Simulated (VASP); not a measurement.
Set up this calculation in VASP 6.6.1, as the native input.

```yaml
Task: single point
Functional: PBE
Potentials_or_basis: VASP PAW PBE potentials, release 64 (Ir, Cr_pv, Se)
Cutoff: 520 eV
k_mesh: 5 × 3 × 5
Occupations: gaussian, width 0.1671 eV
Spin: no spin polarisation
Dipole_correction: no
Further_INCAR_settings: ALGO = Normal; EDIFF = 1e-07; NBANDS = 38
```

The structure of Cr2IrSe4 lies in POSCAR:

```
Cr2IrSe4
1.0
    0.0000000000      3.6101460000      0.0000000000
    6.2702530000      0.0000000000      0.0000000000
   -3.0273810000      1.8050730000     -5.8786890000
Ir Cr Se
1 2 4
Direct
    0.5000000000      0.5000000000      0.0000000000
    0.2420000000      0.7673000000      0.5160000000
    0.7580000000      0.2327000000      0.4840000000
    0.8700000000      0.4780000000      0.2600000000
    0.1300000000      0.5220000000      0.7400000000
    0.3810000000      0.9420000000      0.2380000000
    0.6190000000      0.0580000000      0.7620000000
```

The cell was built by a generator and needn't be a form met in nature.

The input as run:

INCAR

```
  PREC = Accurate
  ENCUT = 520
  EDIFF = 1E-7
  ISMEAR = 0
  SIGMA = 0.1671
  LREAL = F
  LASPH = T
  NELM = 80
  ALGO = Normal
  ISIF = 2
  LWAVE = F
  LCHARG = T
  GGA = PE
  LELF = T
  LVHAR = T
  NBANDS = 38
```

KPOINTS

```
Automatic mesh
0
Gamma
  5 3 5
```

Potentials or basis: VASP PAW PBE potentials, release 64 (Ir, Cr_pv, Se).

Run with:

```sh
$ cat potpaw_PBE.64/Ir/POTCAR potpaw_PBE.64/Cr_pv/POTCAR potpaw_PBE.64/Se/POTCAR > POTCAR
$ mpirun -np 1 vasp_std > vasp.out
```

It gave:

| Property | Result |
| --- | --- |
| Pressure | -5.0 GPa |
| Largest force | 1.255 eV/Å |
| Band gap on the k mesh | none (metal or under the smearing width) |

Caveat: the k mesh is coarse (spacing up to 0.38 Å⁻¹), so the values aren't converged; the run has no spin polarisation; forces of over 1 eV/Å show positions far from the minimum, so gaps and moduli don't describe the material at rest.

Run time: 120 s on 1 thread of Intel(R) Xeon(R) 6975P-C (Granite Rapids), with other jobs on the host, peak memory 0.31 GiB.
